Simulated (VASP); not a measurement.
Input:

```xyz
1
Lattice="0.0000 1.8760 1.8760 1.8760 0.0000 1.8760 1.8760 1.8760 0.0000" Properties=species:S:1:pos:R:3 pbc="T T T"
Rh     0.0000     0.0000     0.0000
```

All values below come from LDA (Ceperley-Alder, Perdew-Zunger), VASP's LDA PAW potentials (set 64) (plane waves; VASP 6.6.1). Numerical set-up: 480 eV cut-off, 20×20×20 Γ-centred mesh, first-order Methfessel-Paxton smearing of 0.10 eV, potentials Rh_pv.

Each row applies one change to this cell, which was relaxed at other settings and keeps the small stress of the first row; at a fixed cut-off the stress holds a Pulay part, so it need not integrate to ΔE exactly. Stress is in GPa, positive when the cell is compressed.

```json
[
 {"change": "none", "ΔE (meV/atom)": "0.0", "σxx": "1.33", "σyy": "1.33", "σzz": "1.33", "largest shear component, with its sign (GPa)": "0.00", "largest force (eV/Å)": "0.000"},
 {"change": "uniaxial strain of +0.5 % along z", "ΔE (meV/atom)": "-0.1", "σxx": "0.19", "σyy": "0.19", "σzz": "-1.16", "largest shear component, with its sign (GPa)": "0.00", "largest force (eV/Å)": "0.000"},
 {"change": "uniaxial strain of -0.5 % along z", "ΔE (meV/atom)": "1.1", "σxx": "2.52", "σyy": "2.52", "σzz": "3.89", "largest shear component, with its sign (GPa)": "0.00", "largest force (eV/Å)": "0.000"},
 {"change": "uniaxial strain of +1.0 % along z", "ΔE (meV/atom)": "0.9", "σxx": "-0.89", "σyy": "-0.89", "σzz": "-3.59", "largest shear component, with its sign (GPa)": "0.00", "largest force (eV/Å)": "0.000"},
 {"change": "uniaxial strain of -1.0 % along z", "ΔE (meV/atom)": "[?]", "σxx": "[?]", "σyy": "[?]", "σzz": "[?]", "largest shear component, with its sign (GPa)": "[?]", "largest force (eV/Å)": "[?]"},
 {"change": "uniaxial strain of +1.5 % along z", "ΔE (meV/atom)": "2.8", "σxx": "-1.93", "σyy": "-1.93", "σzz": "-5.95", "largest shear component, with its sign (GPa)": "0.00", "largest force (eV/Å)": "0.000"},
 {"change": "uniaxial strain of -1.5 % along z", "ΔE (meV/atom)": "6.6", "σxx": "5.03", "σyy": "5.03", "σzz": "9.28", "largest shear component, with its sign (GPa)": "0.00", "largest force (eV/Å)": "0.000"},
 {"change": "uniaxial strain of +2.0 % along z", "ΔE (meV/atom)": "[?]", "σxx": "[?]", "σyy": "[?]", "σzz": "[?]", "largest shear component, with its sign (GPa)": "[?]", "largest force (eV/Å)": "[?]"},
 {"change": "uniaxial strain of -2.0 % along z", "ΔE (meV/atom)": "11.0", "σxx": "6.34", "σyy": "6.34", "σzz": "12.12", "largest shear component, with its sign (GPa)": "0.00", "largest force (eV/Å)": "0.000"},
 {"change": "uniaxial strain of +2.5 % along z", "ΔE (meV/atom)": "9.5", "σxx": "-3.88", "σyy": "-3.88", "σzz": "-10.46", "largest shear component, with its sign (GPa)": "0.00", "largest force (eV/Å)": "0.000"},
 {"change": "uniaxial strain of -2.5 % along z", "ΔE (meV/atom)": "16.7", "σxx": "7.72", "σyy": "7.72", "σzz": "15.04", "largest shear component, with its sign (GPa)": "0.00", "largest force (eV/Å)": "0.000"},
 {"change": "uniaxial strain of +3.0 % along z", "ΔE (meV/atom)": "14.2", "σxx": "-4.80", "σyy": "-4.80", "σzz": "-12.60", "largest shear component, with its sign (GPa)": "0.00", "largest force (eV/Å)": "0.000"},
 {"change": "uniaxial strain of -3.0 % along z", "ΔE (meV/atom)": "23.5", "σxx": "9.15", "σyy": "9.15", "σzz": "18.05", "largest shear component, with its sign (GPa)": "0.00", "largest force (eV/Å)": "0.000"}
]
```

Problem. Fill in the missing entries.

Solution. 
- uniaxial strain of +2.0 % along z, ΔE (meV/atom): 5.7
- uniaxial strain of +2.0 % along z, σxx: -2.92
- uniaxial strain of +2.0 % along z, σyy: -2.92
- uniaxial strain of +2.0 % along z, σzz: -8.24
- uniaxial strain of +2.0 % along z, largest shear component, with its sign (GPa): 0.00
- uniaxial strain of +2.0 % along z, largest force (eV/Å): 0.000
- uniaxial strain of -1.0 % along z, ΔE (meV/atom): 3.3
- uniaxial strain of -1.0 % along z, σxx: 3.75
- uniaxial strain of -1.0 % along z, σyy: 3.75
- uniaxial strain of -1.0 % along z, σzz: 6.54
- uniaxial strain of -1.0 % along z, largest shear component, with its sign (GPa): 0.00
- uniaxial strain of -1.0 % along z, largest force (eV/Å): 0.000

Failed runs are left out, and for metals the shear rows, which the mesh's noise covers.

The compound is Rh in the fcc structure.
